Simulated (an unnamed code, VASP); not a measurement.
# BaH2: VASP beside the unnamed code, part 2 of 2

Wanted: the spread between two codes on one cell, functional and k mesh. The cell is generated by rule, not measured, and may not be a known phase. The cell comes out of the VASP series on this material, whose earlier steps may have relaxed, scaled or displaced it; both programs get it as it stands.

VASP 6.6.1 and the unnamed code.

So far: The starting structure; VASP: zone-centre phonons, PBEsol.

### 2. VASP: zone-centre phonons, PBEsol (continued)

Level of this step: PBEsol; plane waves and PAW (Ba_sv, H); invented cell (VASP).

Numbers of over 12 decimals in the logs are rounded to 6 here.

OUTCAR, selected parts (step 2):

```text
ion  position               nearest neighbor table
   1  0.000  0.000  0.000-   2 2.53   3 2.53   2 2.53   3 2.53   3 2.53   2 2.53
   2  0.333  0.667  0.193-   1 2.53   1 2.53   1 2.53
   3  0.667  0.333  0.807-   1 2.53   1 2.53   1 2.53

  LATTYP: Found a hexagonal cell.
 ALAT       =     3.8890879980
 C/A-ratio  =     1.5621734461

 Subroutine GETGRP returns: Found 12 space group operations
 (whereof 12 operations were pure point group operations)

The static configuration has the point symmetry D_3d.

 Found    131 irreducible k-points:

   k-points           NKPTS =    131   k-points in BZ     NKDIM =    131   number of bands    NBANDS=     12

   dimension x,y,z NGX =    28 NGY =   28 NGZ =   40
   dimension x,y,z NGXF=    56 NGYF=   56 NGZF=   80

   ENCUT  =  400.0 eV  29.40 Ry    5.42 a.u.   6.34  6.34  9.91*2*pi/ulx,y,z

   NELECT =      12.0000    total number of electrons

 k-points in reciprocal lattice and weights: Automatic mesh
   0.00000000  0.00000000  0.00000000       0.001
   0.08333333 -0.00000000  0.00000000       0.005
   0.16666667 -0.00000000  0.00000000       0.005
   0.25000000 -0.00000000  0.00000000       0.005
   0.33333333 -0.00000000  0.00000000       0.005
   0.41666667 -0.00000000  0.00000000       0.005
   0.50000000 -0.00000000  0.00000000       0.003
   0.08333333  0.08333333  0.00000000       0.005
   0.16666667  0.08333333  0.00000000       0.010
[...]
0.33333333  0.25000000  0.50000000       0.010
   0.33333333  0.33333333  0.50000000       0.002

 average (electrostatic) potential at core
       1 -39.6586       2 -34.1016       3 -34.1016

  Total        3.0673918      3.0673918     -0.2380719      0.0000000     -0.0000000     -0.0000000
  in kB       61.7556430     61.7556430     -4.7930897      0.0000000     -0.0000000     -0.0000000
  external PRESSURE =      39.5727321 kB  Pullay stress =       0.0000000 kB

  energy-cutoff  :      400.00
  volume of cell :       79.58
      direct lattice vectors                 reciprocal lattice vectors
     3.889087998  0.000000000  0.000000000     0.257129692  0.148453897  0.000000000
    -1.944543999  3.368049003  0.000000000     0.000000000  0.296907794  0.000000000
     0.000000000  0.000000000  6.075430000     0.000000000  0.000000000  0.164597403

 POSITION                                       TOTAL-FORCE (eV/Angst)
 -----------------------------------------------------------------------------------
      0.00000      0.00000      0.00000        -0.000000      0.000000      0.000000
     -0.00000      2.24537      1.17484         0.000000      0.000000     -0.000243
      1.94454      1.12268      4.90059        -0.000000     -0.000000      0.000243
 -----------------------------------------------------------------------------------
    total drift:                               -0.000000     -0.000000     -0.000000

 MACROSCOPIC STATIC DIELECTRIC TENSOR (including local field effects in DFT)
 ------------------------------------------------------
           3.802393     0.000000     0.000000
           0.000000     3.802393     0.000000
           0.000000     0.000000     2.500566
 ------------------------------------------------------

 PIEZOELECTRIC TENSOR (including local field effects)  for field in x, y, z        (C/m^2)
          XX          YY          ZZ          XY          YZ          ZX
  --------------------------------------------------------------------------------
  x     0.00000     0.00000     0.00000     0.00000     0.00000     0.00000
  y     0.00000     0.00000     0.00000     0.00000     0.00000     0.00000
  z     0.00000     0.00000     0.00000     0.00000     0.00000     0.00000

 BORN EFFECTIVE CHARGES (including local field effects) (in |e|, cummulative output)
 ---------------------------------------------------------------------------------
 ion    1
    1     2.56462     0.00000     0.00000
    2     0.00000     2.56462    -0.00000
    3     0.00000    -0.00000     1.60456
 ion    2
    1    -1.28231     0.00000     0.00000
    2     0.00000    -1.28231     0.00000
    3    -0.00000     0.00000    -0.80228
 ion    3
    1    -1.28231     0.00000     0.00000
    2     0.00000    -1.28231     0.00000
    3    -0.00000     0.00000    -0.80228

 Eigenvectors and eigenvalues of the dynamical matrix
 ----------------------------------------------------

   1 f  =   27.702217 THz   174.058160 2PiTHz  924.046480 cm-1   114.567110 meV
             X         Y         Z           dx          dy          dz
      0.000000  0.000000  0.000000    -0.000000    0.000000   -0.000000
     -0.000000  2.245366  1.174836     0.707107    0.000000    0.000000
      1.944544  1.122683  4.900594    -0.707107   -0.000000    0.000000

   2 f  =   27.702217 THz   174.058160 2PiTHz  924.046480 cm-1   114.567110 meV
             X         Y         Z           dx          dy          dz
      0.000000  0.000000  0.000000     0.000000    0.000000   -0.000000
     -0.000000  2.245366  1.174836    -0.000000    0.707107   -0.000000
      1.944544  1.122683  4.900594     0.000000   -0.707107    0.000000

   3 f  =   23.610265 THz   148.347672 2PiTHz  787.553680 cm-1    97.644168 meV
             X         Y         Z           dx          dy          dz
      0.000000  0.000000  0.000000    -0.000000   -0.000000    0.000000
     -0.000000  2.245366  1.174836     0.000000    0.000000    0.707107
      1.944544  1.122683  4.900594     0.000000    0.000000   -0.707107

   4 f  =   20.813402 THz   130.774461 2PiTHz  694.260358 cm-1    86.077275 meV
             X         Y         Z           dx          dy          dz
      0.000000  0.000000  0.000000    -0.119795   -0.000000    0.000000
     -0.000000  2.245366  1.174836     0.702015    0.000000   -0.000000
      1.944544  1.122683  4.900594     0.702015    0.000000    0.000000

   5 f  =   20.813402 THz   130.774461 2PiTHz  694.260358 cm-1    86.077275 meV
             X         Y         Z           dx          dy          dz
      0.000000  0.000000  0.000000     0.000000   -0.119795    0.000000
     -0.000000  2.245366  1.174836    -0.000000    0.702015   -0.000000
      1.944544  1.122683  4.900594    -0.000000    0.702015    0.000000

   6 f  =   14.475641 THz    90.953137 2PiTHz  482.855422 cm-1    59.866415 meV
             X         Y         Z           dx          dy          dz
      0.000000  0.000000  0.000000    -0.000000   -0.000000    0.119740
     -0.000000  2.245366  1.174836     0.000000    0.000000   -0.702019
      1.944544  1.122683  4.900594     0.000000    0.000000   -0.702019

   7 f/i=    0.000330 THz     0.002071 2PiTHz    0.010994 cm-1     0.001363 meV
             X         Y         Z           dx          dy          dz
      0.000000  0.000000  0.000000    -0.910647   -0.395439   -0.000000
     -0.000000  2.245366  1.174836    -0.077699   -0.033740   -0.000000
      1.944544  1.122683  4.900594    -0.077699   -0.033740   -0.000000

   8 f/i=    0.000330 THz     0.002071 2PiTHz    0.010994 cm-1     0.001363 meV
             X         Y         Z           dx          dy          dz
      0.000000  0.000000  0.000000    -0.395439    0.910647    0.000000
     -0.000000  2.245366  1.174836    -0.033740    0.077699    0.000000
      1.944544  1.122683  4.900594    -0.033740    0.077699    0.000000

   9 f/i=    0.001034 THz     0.006495 2PiTHz    0.034482 cm-1     0.004275 meV
             X         Y         Z           dx          dy          dz
      0.000000  0.000000  0.000000     0.000000   -0.000000    0.992805
     -0.000000  2.245366  1.174836     0.000000   -0.000000    0.084669
      1.944544  1.122683  4.900594     0.000000   -0.000000    0.084669

 MACROSCOPIC STATIC DIELECTRIC TENSOR IONIC CONTRIBUTION
 ------------------------------------------------------
           4.281022     0.000000    -0.000000
           0.000000     4.281022    -0.000000
          -0.000000    -0.000000     3.466500
 ------------------------------------------------------

 ELASTIC MODULI CONTR FROM IONIC RELAXATION (kBar)
 Direction    XX          YY          ZZ          XY          YZ          ZX
 --------------------------------------------------------------------------------
 XX        -290.8917     18.0035   -136.5326      0.0000    162.7467     -0.0000
 YY          18.0035   -290.8917   -136.5326     -0.0000   -162.7467      0.0000
 ZZ        -136.5326   -136.5326   -136.6212      0.0000      0.0000     -0.0000
 XY           0.0000     -0.0000      0.0000   -154.4476     -0.0000    162.7439
 YZ         162.7467   -162.7467      0.0000     -0.0000   -171.4918      0.0000
 ZX          -0.0000      0.0000     -0.0000    162.7439      0.0000   -171.4859
 --------------------------------------------------------------------------------

 PIEZOELECTRIC TENSOR IONIC CONTR  for field in x, y, z        (C/m^2)
          XX          YY          ZZ          XY          YZ          ZX
  --------------------------------------------------------------------------------
  x    -0.00000    -0.00000    -0.00000    -0.00000     0.00000     0.00000
  y     0.00000    -0.00000    -0.00000    -0.00000    -0.00000     0.00000
  z     0.00000     0.00000     0.00000    -0.00000     0.00000     0.00000
```

Energies printed during the response cycles are not total energies of the cell. The dielectric response converges more slowly with the mesh than energies do, so tensor and charges may still move on a finer one. Harder data sets than Ba_sv exist (the GW ones), and pressures, volumes and forces can shift noticeably with them.

### 3. The unnamed code: zone-centre phonons, PBEsol

The unnamed code runs on its default PAW (the set named soft_2) files.

The same cell, functional and mesh now go to the unnamed code, which takes its cutoff from its data sets.

input.yaml reads:

```yaml
crystal:
  lattice:
    - [3.889087998, 0.0, 0.0]
    - [-1.944543999, 3.368049003, 0.0]
    - [0.0, 0.0, 6.07543]
  atoms:
    - { symbol: Ba, position: [0.0, 0.0, 0.0] }
    - { symbol: H, position: [0.333333333, 0.666666667, 0.1933749905] }
    - { symbol: H, position: [0.666666667, 0.333333333, 0.8066250095] }
hamiltonian:
  xc: pbesol
  pseudopotentials: { kind: paw }
kpoints:
  mp_grid: { grid: [12, 12, 8] }
scf:
  occupations: { method: fixed }
phonons:
  method: dfpt
  qpoints: [[0, 0, 0]]
  dielectric: true
  rigid_motions: translations
```

Started as:

```bash
dft run input.yaml --threads 4 --pin off --max-ram 9216MiB --backend cpu --events-out ev --progress --plain --runs-dir out
```

What it wrote:

```text
Engine: dft, aarch64-unknown-linux-gnu
Pseudopotentials: kind: paw
Pseudopotential: Ba, paw, valence charge 10, recommended cutoff 420 eV (normal), Ba.paw
Pseudopotential: H, paw, valence charge 1, recommended cutoff 420 eV (normal), H.paw
Functional definition: PBEsol
  exchange = pbesol_x
  correlation = pbesol_c
Crystal: 3 atoms, lattice volume = 79.580 Å³
Basis set: ecut = 420 eV, 1545 PW (Γ), exchange–correlation on 54×54×90 points (8 copies of the dense FFT grid, shifted against one another)
Bands: 10, of which v1, the nominal top of the filled ones, is band 6 counted from 1 (5 counted from 0)
Symmetry: 12 space group operations
k-points: 320 of 1152 (irreducible under 2 space group operations, time reversal used)
Non-local potential: Ba, projectors of the file, l = 0: 3, l = 1: 2, l = 2: 2, l = 3: 2
Non-local potential: H, projectors of the file, l = 0: 2, l = 1: 1
PAW form: soft (Blöchl's): semilocal exchange-correlation on the pseudo side does not see the compensation charge
PAW frozen core: Ba, regenerated for the run's functional, and the local potential with it (the file was generated under x = pbe(κ = 0.804, μ = 0.219515), c = pbe(β = 0.066725))
PAW one-centre angular grid: Ba, 194 points (default); XC on 64 Gauss nodes
PAW one-centre angular grid: H, 110 points (default); XC on 64 Gauss nodes
Initial density: superposition of atomic densities (neutral atoms: chi_scale 0, normalization atom), corrected by the library's trained network
Initial wavefunctions: pseudopotential atomic-orbital guess
Functional: x = pbesol(κ = 0.804, μ = 0.123457), c = pbesol(β = 0.046)
SCF iter   1: F=—  HF=-5894.392100 eV  |F-HF|=—  |Δ(HF+E_count)|=         —  Δρ=2.75e-3  dr2=5.04e-3  ethr=1.77e-3  ⟨swp⟩=4.9  Hψ=20847  notcnv=0  defer=610
preconditioner: auto → none  [insulator: Δε(μ)=1.455 eV  Ē_g=11.942 eV  n_scr=8 (ndim 8)  ℏωp=13.2 eV  f_vac=0.224  ε∞_Penn≈2.2]
SCF iter   2: F=—  HF=-5894.391938 eV  |F-HF|=—  |Δ(HF+E_count)|=   1.62e-4  Δρ=9.46e-4  dr2=3.67e-4  ethr=4.20e-5  ⟨swp⟩=3.1  Hψ=8050  notcnv=0  defer=635
SCF iter   3: F=—  HF=-5894.392300 eV  |F-HF|=—  |Δ(HF+E_count)|=   3.62e-4  Δρ=3.74e-4  dr2=5.08e-5  ethr=3.05e-6  ⟨swp⟩=2.6  Hψ=4849  notcnv=0  defer=635
SCF iter   4: F=—  HF=-5894.392387 eV  |F-HF|=—  |Δ(HF+E_count)|=   8.75e-5  Δρ=2.39e-5  dr2=4.18e-7  ethr=4.24e-7  ⟨swp⟩=2.7  Hψ=5078  notcnv=0  defer=606
SCF iter   5: F=—  HF=-5894.392388 eV  |F-HF|=—  |Δ(HF+E_count)|=   1.09e-6  Δρ=4.84e-6  dr2=2.00e-8  ethr=3.48e-9  ⟨swp⟩=2.1  Hψ=4981  notcnv=0  defer=155
SCF iter   6: F=—  HF=-5894.392388 eV  |F-HF|=—  |Δ(HF+E_count)|=   8.66e-8  Δρ=9.51e-7  dr2=6.85e-10  ethr=1.67e-10  ⟨swp⟩=2.0  Hψ=4905  notcnv=0  defer=164
SCF iter   7: F=-5894.392388 eV  HF=-5894.392388 eV  |F-HF|=4.00e-11  |Δ(HF+E_count)|=   2.92e-9  Δρ=8.09e-8  dr2=9.66e-12  ethr=1.00e-12  ⟨swp⟩=11.2  Hψ=30021  notcnv=0
SCF 1 converged in 7 iterations: F = -5894.392388 eV  dr2 = 9.66e-12
  greatest PAW one-centre occupation: 0.957 electrons in one spin orbital (limit 2), on the Ba atom at site 0 (counted from 0), in its partial waves of l = 0
DFPT response loops at Γ: preconditioner auto → none (the input reference at scf.mixing.eps_inf says where Resta's filter doesn't serve); β = 0.50; Broyden in place of MSR1
── the response to a field inside a basis, on 12×12×8 k-points: an SCF that follows is theirs, and a resumed run solves both again ──
Bands: 7, of which v1, the nominal top of the filled ones, is band 6 counted from 1 (5 counted from 0)
k-points: 312 of 1152 (irreducible under 4 space group operations)
Initial density: handed on by an earlier stage of this run
Initial wavefunctions: pseudopotential atomic-orbital guess (no wavefunctions were taken with the density)
Eigensolver: Dense (312 Hₖ)
SCF iter   1: F=—  HF=-5894.392206 eV  |F-HF|=—  |Δ(HF+E_count)|=         —  Δρ=1.68e-4  dr2=4.07e-6  ethr=1.00e-1
preconditioner: auto → none  [insulator: Δε(μ)=1.588 eV  Ē_g=10.111 eV  n_scr=8 (ndim 8)  ℏωp=13.2 eV  f_vac=0.225  ε∞_Penn≈2.7]
SCF iter   2: F=—  HF=-5894.392210 eV  |F-HF|=—  |Δ(HF+E_count)|=   3.73e-6  Δρ=8.21e-5  dr2=9.38e-7  ethr=3.39e-8
SCF iter   3: F=-5894.392211 eV  HF=-5894.392211 eV  |F-HF|=2.30e-9  |Δ(HF+E_count)|=   1.47e-6  Δρ=7.48e-6  dr2=1.94e-8  ethr=7.82e-9
SCF 1 converged in 3 iterations: F = -5894.392211 eV  dr2 = 1.94e-8
DFPT response loops at Γ: mixed as the last ones told, above
SCF converged after 7 iterations
Free energy (F): -5894.392388 eV
Harris-Foulkes:  -5894.392388 eV  (|F-HF|=4.00e-11)
Internal energy: -5894.392388 eV  (E = F + TS)
E sigma→0 (E₀):  -5894.392388 eV
Fermi energy:    2.405642 eV
--- Per-component energies (eV) ---
  E_band       = -102.269597
  E_kinetic    = 197.346256
  E_local      = -582.132585  (includes V_loc(G=0)·N_el)
  E_nonlocal   = 61.304216
  E_hartree    = 209.380522
  E_xc         = -185.135806
  E_vxc        = -159.305075  (∫ρ·V_xc dr)
  E_paw        = -5141.506803  (= ΣΔE_a)
  E_vpaw       = -38.241147  (= ΣTr[D̂ρ^β])
  E_aug_tail   = -0.002334  (compensation charges beyond the density's cutoff)
  E_ewald      = -453.797287
  E_core_change = 0.151433  (= ΣΔE_core)
  E_smearing   = -0.000000  (= −TS)
  E_closure    = 0.000000  (closes the sum)
  Σ components = -5894.392388   (vs F -5894.392388, Δ=0.00e0)
--- Band table (eV; the first three rows and the last of 320) ---
  k-point 0: bands = ["-24.4221", "-9.7854", "-9.0330", "-9.0330", "-0.5438", "2.1236", "4.3313", "6.2035", "6.2035", "8.5006"]
  k-point 1: bands = ["-24.4221", "-9.7871", "-9.0330", "-9.0330", "-0.5150", "2.0501", "4.4696", "6.2055", "6.2055", "8.2867"]
  k-point 2: bands = ["-24.4221", "-9.7912", "-9.0329", "-9.0329", "-0.4414", "1.8846", "4.8376", "6.2102", "6.2102", "7.7122"]
  k-point 319: bands = ["-24.2644", "-10.1419", "-9.6250", "-9.5025", "0.7493", "1.5696", "4.9014", "5.9634", "7.4131", "8.5275"]
--- Phonons (Γ-DFPT): 4 representative perturbations + reference, on 320 of 1152 k-points (Σ response iterations 12) ---
  k mesh reduced under 2 symmetry operations, with k and −k counted as one. Each operation leaves every solved perturbation unchanged. A smaller set is not considered because the run solves the response to a homogeneous field
  ASR residual: 5.220e-5 → 0.000e0 eV/Å²; symmetrization residual: 3.910e-7 eV/Å²
  ASR residual per site (eV/Å²): 5.22e-5 2.85e-5 2.85e-5
  Γ frequencies (cm⁻¹): 0.00 0.00 0.00 484.90 681.65 681.65 773.82 895.77 895.77
  ε∞ (high-frequency dielectric tensor):
        3.666573    -0.000000     0.000000
        0.000000     3.666573    -0.000000
        0.000000    -0.000000     2.450174
  ε⁰ (static dielectric tensor: ions relaxed, cell fixed):
        7.918519     0.000000     0.000000
        0.000000     7.918519    -0.000000
        0.000000    -0.000000     5.737522
  ε⁰ − ε∞ (ionic part):
        4.251947     0.000000     0.000000
        0.000000     4.251947    -0.000000
        0.000000    -0.000000     3.287348
  softest optical mode at Γ: 484.90 cm⁻¹; the repairs (sum rule, projections) moved no ω² at Γ by more than (2.94 cm⁻¹)²
  Born effective charges Z* (e; rows j = field, columns β = displacement):
    site 0:
         2.51957   -0.00000    0.00000
        -0.00000    2.51957   -0.00000
         0.00000    0.00000    1.57595
    site 1:
        -1.25979    0.00000   -0.00000
         0.00000   -1.25979    0.00000
        -0.00000   -0.00000   -0.78798
    site 2:
        -1.25979    0.00000   -0.00000
         0.00000   -1.25979    0.00000
        -0.00000   -0.00000   -0.78798
  Z* charge neutrality: 1.089e-3 e pre-enforcement
  solved inside a basis spanned on kpoints, on 12×12×8 k-points, its susceptibility summed on 16×16×10: ε∞ is read to err by 9.4e-3, Z* by 1.1e-2 e (field_mesh: kpoints solves on kpoints); Z* is corrected for what the basis lacks
  optical modes at Γ without the LO–TO term, one row a degenerate level:
      ω (cm⁻¹)  modes    IR ((D/Å)²/amu)
        484.90      1            28.8394
        681.65      2           147.4295
        773.82      1             0.0000
        895.77      2             0.0000
  optical modes at Γ + LO–TO along q̂ = [1.0000, 0.0000, 0.0000]:
      ω (cm⁻¹)  modes    IR ((D/Å)²/amu)
        484.90      1            28.8394
        681.65      1            73.7148
[...]
optical modes at Γ + LO–TO along q̂ = [0.0000, 1.0000, 0.0000]:
      ω (cm⁻¹)  modes    IR ((D/Å)²/amu)
[...]
681.65      1            73.7148
        773.82      1             0.0000
        895.77      2             0.0000
       1001.74      1            73.7148
  optical modes at Γ + LO–TO along q̂ = [0.0000, 0.0000, 1.0000]:
      ω (cm⁻¹)  modes    IR ((D/Å)²/amu)
        681.65      2           147.4295
        742.01      1            28.8394
        773.82      1             0.0000
        895.77      2             0.0000
--- Phonons (arbitrary-q DFPT): 1 explicit q-point ---
  q = [0, 0, 0] (of the zone-centre solve; hermiticity 1.15e-7, symmetrization 5.76e-8): 0.00 0.00 0.00 484.90 681.65 681.65 773.82 895.77 895.77
  sum rule: each row above includes the acoustic sum rule's correction from the zone centre's row sums; it moved no ω² by more than (2.77 cm⁻¹)²
```

Wall time 60 s (4 threads of Arm Neoverse V1, shared host); peak memory 1.2 GiB; 3.8 min of CPU time.

### 4. Comparison

Known differences besides the PAW data sets themselves: the cutoff is 420 eV in the unnamed code and 400 eV in VASP; the unnamed code makes its cores anew for this functional, VASP keeps those of its PBE data sets; VASP leaves aspherical gradient terms in its spheres out (LASPH is not set), the unnamed code keeps them. Total energies have different zeros and are not compared.

Compared:

```
                                     quantity  unnamed  VASP  difference
                                        ε∞ xx    3.67   3.80     -3.57 %
                                        ε∞ yy    3.67   3.80     -3.57 %
                                        ε∞ zz    2.45   2.50     -2.01 %
Born charge of Ba1 (mean of the diagonal) (e)    2.21   2.24       -0.04
 Born charge of H2 (mean of the diagonal) (e)   -1.10  -1.12       +0.02
                                mode 4 (cm⁻¹)   484.9  482.9     +0.42 %
                           mode 5 to 6 (cm⁻¹)   681.6  694.3     -1.82 %
                                mode 7 (cm⁻¹)   773.8  787.6     -1.74 %
                           mode 8 to 9 (cm⁻¹)   895.8  924.0     -3.06 %
```

### 5. Looking for the cause

An all-electron run, which needs no data sets, serves as referee.

```
                              run  difference in mode 8 to 9 (%)
                         as above                           -3.1
The unnamed code's all-electron LAPW method                           -3.1
```

The further unnamed-code run took 82 s on 4 threads of Arm Neoverse V1, shared host.

### 6. Outcome

```yaml
difference_in_mode_8_to_9_zone_centre_phonons_pbesol: -3.1 %
difference_in_eps_infinity_xx_zone_centre_phonons_pbesol: -3.6 %
```

In words: The difference in mode 8 to 9 is -3.1 % (zone-centre phonons, PBEsol), at about the 3 % picked in this series as the mark of a large difference. Among the rows given in per cent, the largest difference of the zone-centre phonons, PBEsol pair is in ε∞ xx, -3.6 %; the dielectric tensor converges slowly with the mesh, which the unnamed code refines and VASP takes as typed. For zone-centre phonons, PBEsol: no further run halves the difference in mode 8 to 9; only the unnamed code's side was varied. The all-electron run, which needs no data set, lies 3.1 % from VASP and 0.027 % from the unnamed code's PAW result, so it sides with the unnamed code. How closely two codes agree says nothing of how well the functional describes the real material.

[Lines on the potential files, build, host, timing and source positions are cut from VASP's logs without a mark.]

[Logs are printed without paths, hosts, clocks, repeated set-up lines and the standing remarks that a program may print on its own settings, such as how far it seeks lower states.]

[Hosts, paths, dates, database ids (printed as entryN), source tags and the programs' standing remarks are cut or masked in the printed files.]
